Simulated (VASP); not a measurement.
VASP runs on Ho (hcp) share one base input (PBE GGA, plane waves, VASP's PBE PAW potentials (set 64)) and change the settings named in each case.

**INCAR**
```
ALGO = Normal
EDIFF = 1E-6
ENCUT = 400
GGA = PE
ISIF = 2
ISMEAR = 1
LASPH = .TRUE.
LCHARG = .FALSE.
LMAXMIX = 6
LREAL = .FALSE.
LWAVE = .FALSE.
NELM = 100
PREC = Accurate
SIGMA = 0.1
SYSTEM = Ho
```

File POSCAR:
```
Ho
5.620
  0.3185053381  -0.5516674377   0.0000000000
  0.3185053381   0.5516674377   0.0000000000
  0.0000000000   0.0000000000   1.0000000000
Ho
2
Cart
  0.3185053381   0.1838895137   0.2500000000
  0.3185053381  -0.1838895137   0.7500000000
```

File KPOINTS:
```
Automatic mesh
0
Gamma
11 11 6
0 0 0
```

POTCAR, in this order: Ho_3 (PBE.64 set). Program: vasp_std.

| change | P (GPa) | electronic steps |
|---|---|---|
| base run | 0.24 | 11 |
| NBANDS = 10 | 0.22 | 16 |
| NBANDS = 11 | 0.22 | 13 |
| NBANDS = 17 | 0.23 | 11 |
| NBANDS = 26 | 0.23 | 11 |
The small differences in pressure are scatter from where the electronic loop stops, not a physical effect of the number of bands. The 4f electrons are frozen in the core of the lanthanide potential, so the 4f levels and their magnetism are missing.

The compound is Ho in the hcp structure. The cell was not relaxed at this level.
